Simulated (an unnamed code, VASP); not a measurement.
# NaTb: VASP beside the unnamed code, part 2 of 2

One calculation is typed for both programs; each brings its own data sets and cutoff. How far apart do they land? The cell is invented: As first built, before any earlier steps moved the atoms (in the runner's words): it takes the TbTl structure with some of its atoms replaced by other elements, volume scaled by an estimate. It may not be a known or stable phase. The cell is taken from a series of runs on this material, whose earlier steps may have relaxed, scaled, displaced or heated it; both programs get it as it stands.

VASP 6.6.1 and the unnamed code.

So far. Step 2 (unnamed code: single point, RPBE): The run ends at a pressure of 0.50 GPa.

In doubt: a part-filled 4f shell, where there is one, can sit in one of many states, so energies may not be the lowest and differences between runs may mislead; derivatives with an open 4f shell can jump between states, which bears on forces and vibrations.

### Step 3. VASP: single point, RPBE

Level of this step: RPBE, spin-polarised from a ferromagnetic start; plane waves and PAW (Tb, Na_pv); invented cell (VASP).

The same cell, functional, mesh and smearing now go to VASP, with its own data sets and cutoff.

Lines of VASP's logs that name or quote its potential files are left out.

Contents of INCAR:

```
SYSTEM = NaTb
PREC = Accurate
ENCUT = 450
EDIFF = 1E-06
NELM = 150
ISMEAR = -1
SIGMA = 0.05
LREAL = .FALSE.
ALGO = Normal
GGA = RP
NBANDS = 24
ISPIN = 2
MAGMOM = 5.89 0.06
LASPH = .TRUE.
LMAXMIX = 6
AMIX = 0.2
BMIX = 1E-04
AMIX_MAG = 0.8
BMIX_MAG = 1E-04
LORBIT = 11
LWAVE = .FALSE.
LCHARG = .FALSE.
KPAR = 2
ISIF = 2
```

Contents of POSCAR:

```
NaTb
1.0
    4.1824780000      0.0000000000      0.0000000000
    0.0000000000      4.1824780000      0.0000000000
    0.0000000000      0.0000000000      4.1824780000
Tb Na
1 1
Direct
    0.0000000000      0.0000000000      0.0000000000
    0.5000000000      0.5000000000      0.5000000000
```

Contents of KPOINTS:

```
Automatic mesh
0
Gamma
6 6 6
0 0 0
```

PAW data sets: Tb and Na_pv (PBE family, release 64).

Run with:

```
> mpirun -np 2 vasp_std
```

Numbers of over 12 decimals in the logs are rounded to 6 here.

Log:

```text
[banner, memory and clock lines left out]
running    2 mpi-ranks, on    1 nodes
 distrk:  each k-point on    1 cores,    2 groups
 distr:  one band on    1 cores,    1 groups

 POSCAR found type information on POSCAR TbNa
 POSCAR found :  2 types and       2 ions
|                                                                             |
|               ----> ADVICE to this user running VASP <----                  |
|                                                                             |
|     You enforced a specific xc type in the INCAR file but a different       |
|     [... a line on the potential file left out ...]
|     I HOPE YOU KNOW WHAT YOU ARE DOING!                                     |
|                                                                             |

 LDA part: xc-table for (Slater+PW92), standard interpolation
 POSCAR, INCAR and KPOINTS ok, starting setup
 FFT: planning ... GRIDC
 FFT: planning ... GRID_SOFT
 FFT: planning ... GRID
 WAVECAR not read
 entering main loop
       N       E                     dE             d eps       ncg     rms          rms(c)
DAV:   1     0.178051350941E+03    0.17805E+03   -0.95773E+03  2560   0.399E+03
DAV:   2     0.198129070919E+02   -0.15824E+03   -0.14674E+03  2536   0.422E+02
DAV:   3    -0.501690325898E+01   -0.24830E+02   -0.24194E+02  2640   0.112E+02
DAV:   4    -0.778268225370E+01   -0.27658E+01   -0.27192E+01  3248   0.291E+01
DAV:   5    -0.802167142725E+01   -0.23899E+00   -0.23504E+00  3200   0.983E+00    0.271E+01
DAV:   6    -0.969012836237E+01   -0.16685E+01   -0.20467E+00  2776   0.218E+01    0.145E+01
DAV:   7    -0.109776780658E+02   -0.12875E+01   -0.64598E+00  2368   0.221E+01    0.284E+01
DAV:   8    -0.987344377431E+01    0.11042E+01   -0.77237E-01  2784   0.146E+01    0.190E+01
DAV:   9    -0.109047086429E+02   -0.10313E+01   -0.90138E+00  2416   0.195E+01    0.260E+01
DAV:  10    -0.103588852601E+02    0.54582E+00   -0.42368E-01  3104   0.546E+00    0.206E+01
DAV:  11    -0.969726489407E+01    0.66162E+00   -0.20711E+00  2608   0.117E+01    0.537E+00
DAV:  12    -0.986450236077E+01   -0.16724E+00   -0.21632E-01  2600   0.555E+00    0.891E+00
DAV:  13    -0.980979235422E+01    0.54710E-01   -0.26074E-02  3192   0.152E+00    0.667E+00
DAV:  14    -0.978706232847E+01    0.22730E-01   -0.49007E-02  2720   0.209E+00    0.360E+00
[...]
DAV:  19    -0.981811707475E+01   -0.26006E-02   -0.89811E-03  2544   0.761E-01    0.118E+00
DAV:  20    -0.981609332595E+01    0.20237E-02   -0.28345E-03  2544   0.469E-01    0.455E-01
DAV:  21    -0.981615950633E+01   -0.66180E-04   -0.21510E-04  3280   0.123E-01    0.301E-01
DAV:  22    -0.981612927669E+01    0.30230E-04   -0.22349E-04  2896   0.100E-01    0.143E-01
DAV:  23    -0.981623579992E+01   -0.10652E-03   -0.96038E-05  2656   0.111E-01    0.277E-01
DAV:  24    -0.981618240788E+01    0.53392E-04   -0.18455E-04  2560   0.848E-02    0.182E-01
DAV:  25    -0.981619222894E+01   -0.98211E-05   -0.19438E-05  2784   0.258E-02    0.102E-01
DAV:  26    -0.981619222150E+01    0.74378E-08   -0.54193E-06  1944   0.168E-02
   1 F= -.98161922E+01 E0= -.97606149E+01  d E =-.111155E+00  mag=     6.2324
```

OUTCAR, selected parts (step 3):

```text
ion  position               nearest neighbor table
   1  0.000  0.000  0.000-
   2  0.500  0.500  0.500-

  LATTYP: Found a simple cubic cell.
 ALAT       =     4.1824780000

 Subroutine GETGRP returns: Found 48 space group operations
 (whereof 48 operations were pure point group operations)

The static configuration has the point symmetry O_h .

 Found     20 irreducible k-points:

   k-points           NKPTS =     20   k-points in BZ     NKDIM =     20   number of bands    NBANDS=     24

   dimension x,y,z NGX =    30 NGY =   30 NGZ =   30
   dimension x,y,z NGXF=    60 NGYF=   60 NGZF=   60

   ENCUT  =  450.0 eV  33.07 Ry    5.75 a.u.   7.23  7.23  7.23*2*pi/ulx,y,z

   NELECT =      26.0000    total number of electrons

 k-points in reciprocal lattice and weights: Automatic mesh
   0.00000000  0.00000000  0.00000000       0.005
   0.16666667  0.00000000  0.00000000       0.028
   0.33333333  0.00000000  0.00000000       0.028
   0.50000000  0.00000000  0.00000000       0.014
   0.16666667  0.16666667  0.00000000       0.056
   0.33333333  0.16666667  0.00000000       0.111
   0.50000000  0.16666667  0.00000000       0.056
   0.33333333  0.33333333  0.00000000       0.056
   0.50000000  0.33333333  0.00000000       0.056
[...]
0.50000000  0.50000000  0.33333333       0.028
   0.50000000  0.50000000  0.50000000       0.005

 average (electrostatic) potential at core
       1 -43.3756       2 -48.4784

 E-fermi :   1.5211

 spin component 1
 k-point     1 :       0.0000    0.0000    0.0000
  band No.  band energies     occupation
    ...
     13      -2.0905      1.00000
     14      -2.0905      1.00000
     15      -2.0905      1.00000
     16       1.2937      0.98951
     17       1.2937      0.98951
     18       4.4391      0.00000
     19       4.4391      0.00000
     20       4.4391      0.00000
     21       6.4449      0.00000
     22       6.4449      0.00000
    ...

 k-point     2 :       0.1667    0.0000    0.0000
  band No.  band energies     occupation
    ...
     13      -2.0938      1.00000
     14      -2.0877      1.00000
     15      -2.0877      1.00000
     16       1.3072      0.98632
     17       1.4036      0.91286
     18       3.9608      0.00000
     19       3.9608      0.00000
     20       4.4807      0.00000
     21       5.5461      0.00000
     22       7.0689      0.00000
    ...

 k-point     3 :       0.3333    0.0000    0.0000
  band No.  band energies     occupation
    ...
     12      -2.1004      1.00000
     13      -2.0819      1.00000
     14      -2.0819      1.00000
     15      -1.7033      1.00000
     16       0.8853      1.00000
     17       1.6507      0.06961
     18       3.3467      0.00000
     19       3.3467      0.00000
     20       4.5669      0.00000
     21       5.0026      0.00000
    ...

 k-point     4 :       0.5000    0.0000    0.0000
  band No.  band energies     occupation
    ...
     12      -2.1037      1.00000
     13      -2.0790      1.00000
     14      -2.0790      1.00000
     15      -0.9532      1.00000
     16       0.1639      1.00000
     17       1.7924      0.00438
     18       3.1112      0.00000
     19       3.1112      0.00000
     20       4.6114      0.00000
     21       5.2136      0.00000
    ...

 k-point     5 :       0.1667    0.1667    0.0000
  band No.  band energies     occupation
    ...
     13      -2.0918      1.00000
     14      -2.0896      1.00000
     15      -2.0850      1.00000
     16       1.4333      0.85266
     17       1.4413      0.83130
     18       3.3763      0.00000
     19       3.9183      0.00000
     20       4.1333      0.00000
     21       6.0548      0.00000
     22       6.1621      0.00000
    ...

 k-point     6 :       0.3333    0.1667    0.0000
  band No.  band energies     occupation
    ...
     12      -2.0973      1.00000
     13      -2.0849      1.00000
     14      -2.0790      1.00000
     15      -1.4220      1.00000
     16       1.0061      0.99997
     17       1.7329      0.01424
     18       2.8876      0.00000
     19       3.4022      0.00000
     20       4.1525      0.00000
     21       5.2670      0.00000
    ...

  Total        0.1966143      0.1966143      0.1966143      0.0000000     -0.0000000      0.0000000
  in kB        4.3055108      4.3055108      4.3055108      0.0000000     -0.0000000      0.0000000
  external PRESSURE =       4.3055108 kB  Pullay stress =       0.0000000 kB

  energy-cutoff  :      450.00
  volume of cell :       73.16
      direct lattice vectors                 reciprocal lattice vectors
     4.182478000  0.000000000  0.000000000     0.239092710  0.000000000  0.000000000
     0.000000000  4.182478000  0.000000000     0.000000000  0.239092710  0.000000000
     0.000000000  0.000000000  4.182478000     0.000000000  0.000000000  0.239092710

 POSITION                                       TOTAL-FORCE (eV/Angst)
 -----------------------------------------------------------------------------------
      0.00000      0.00000      0.00000         0.000000      0.000000      0.000000
      2.09124      2.09124      2.09124         0.000000      0.000000      0.000000
 -----------------------------------------------------------------------------------
    total drift:                                0.000000      0.000000      0.000000

  FREE ENERGIE OF THE ION-ELECTRON SYSTEM (eV)
  ---------------------------------------------------
  free  energy   TOTEN  =        -9.8161922215 eV

  energy  without entropy=       -9.7050374831  energy(sigma->0) =       -9.76061485

 total charge
# of ion       s       p       d       f       tot
--------------------------------------------------
    1        2.071   5.624   0.321   8.296  16.312
    2        0.124   5.978   0.000   0.000   6.102
--------------------------------------------------
tot          2.194  11.602   0.321   8.296  22.414

 magnetization (x)
# of ion       s       p       d       f       tot
--------------------------------------------------
    1        0.008  -0.051   0.154   5.500   5.611
    2       -0.000   0.006   0.000   0.000   0.006
--------------------------------------------------
tot          0.008  -0.045   0.154   5.500   5.617

[... 6 further parts left out ...]
```

The cell holds one magnetic atom, so no antiferromagnetic order fits into it. Without U or exact exchange, f electrons of an open shell come out too delocalised.

### Step 4. Side by side

Known differences besides the potentials themselves: VASP starts from the moments at which the unnamed code ended; the data sets hold 28 valence electrons in the unnamed code (default PAW (the set named soft_2) files) and 26 in VASP; the cutoff is 420 eV in the unnamed code and 450 eV in VASP; the unnamed code makes its cores anew for this functional, VASP keeps those of its PBE data sets; site moments are counted in spheres of each program's own size. Total energies have different zeros and are not compared.

Compared:

| quantity | unnamed code | VASP | difference |
| --- | --- | --- | --- |
| pressure (GPa) | 0.50 | 0.43 | +0.07 |
| total moment (μB) | 6.30 | 6.23 | +0.07 |
| moment on Tb1 (μB) | 5.89 | 5.61 | +0.28 |
| moment on Na2 (μB) | 0.07 | 0.01 | +0.06 |

VASP's last cycles still show a density residual of 1e-02, so its state may not be settled. The unnamed code's pressure holds a Pulay correction of 0.03 GPa; VASP's holds none.

### Step 5. Summary of results

| Quantity | Value |
| --- | --- |
| difference in total moment (single point, RPBE) | 0.068 μB |

The difference in total moment is 0.068 μB (single point, RPBE). Such differences can come from data sets, numerical settings and the points named under the comparisons, not from the functional's error against experiment.

[Lines on the potential files, build, host, timing and source positions are cut from VASP's logs without a mark.]

[Logs are printed without paths, hosts, clocks, repeated set-up lines and the standing remarks that a program may print on its own settings, such as how far it seeks lower states.]

[Hosts, paths, dates, database ids (printed as entryN), source tags and the programs' standing remarks are cut or masked in the printed files.]
